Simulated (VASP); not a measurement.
OSZICAR of a VASP run on Ga32As31Te:

### OSZICAR
```
       N       E                     dE             d eps       ncg     rms          rms(c)
DAV:   1    -0.303858066917E+03   -0.30386E+03   -0.22588E+01   648   0.128E+01    0.160E+01
DAV:   2    -0.303979030162E+03   -0.12096E+00   -0.51431E-01   702   0.118E+00    0.111E+01
DAV:   3    -0.303929133637E+03    0.49897E-01   -0.29824E-02   738   0.307E-01    0.669E+00
DAV:   4    -0.303913686351E+03    0.15447E-01   -0.14377E-02   747   0.198E-01    0.391E+00
DAV:   5    -0.303915380972E+03   -0.16946E-02   -0.64184E-03   729   0.130E-01    0.228E+00
DAV:   6    -0.303923838641E+03   -0.84577E-02   -0.50772E-03   711   0.119E-01    0.132E+00
DAV:   7    -0.303926996156E+03   -0.31575E-02   -0.41847E-03   729   0.105E-01    0.762E-01
DAV:   8    -0.303926718114E+03    0.27804E-03   -0.14694E-03   711   0.616E-02    0.438E-01
DAV:   9    -0.303926587616E+03    0.13050E-03   -0.33401E-04   711   0.291E-02    0.257E-01
DAV:  10    -0.303926556832E+03    0.30784E-04   -0.11395E-04   711   0.160E-02    0.151E-01
DAV:  11    -0.303926560064E+03   -0.32314E-05   -0.59853E-05   576   0.105E-02
   1 F= -.30392656E+03 E0= -.30392606E+03  d E =-.993596E-03  mag=     1.0000
```

### Question
Which electronic solver shows in the log?

### Answer
It is blocked Davidson (ALGO = Normal, or the opening steps of other solvers). The INCAR had ALGO = Normal.

### Question
How was spin treated?

### Answer
Collinear spin (ISPIN = 2): the summary line carries one mag value, 1.00 μB in the cell.

### Question
Can the final energy be trusted as converged?

### Answer
The run converged. It stopped with EDIFF = 1E-5, NELM = 50 (HSE06 screened hybrid, plane waves, VASP's PBE PAW potentials (set 64)). The cell is charged, with a uniform compensating background. The supercell is sampled at Γ alone, which is coarse: total energies, pressure and levels can be off, energies of defects by several tenths of an eV.

The cell is a supercell with a defect, built from GaAs (zinc blende): Te_As, charge -2. Te on an As site is a shallow donor, so the added electrons fill conduction-band states spread over the cell, and the energy isn't that of a charge state bound to the defect. The cell's shape comes from a PBE relaxation. The total moment is imposed (NUPDOWN), so this need not be the lowest spin state.
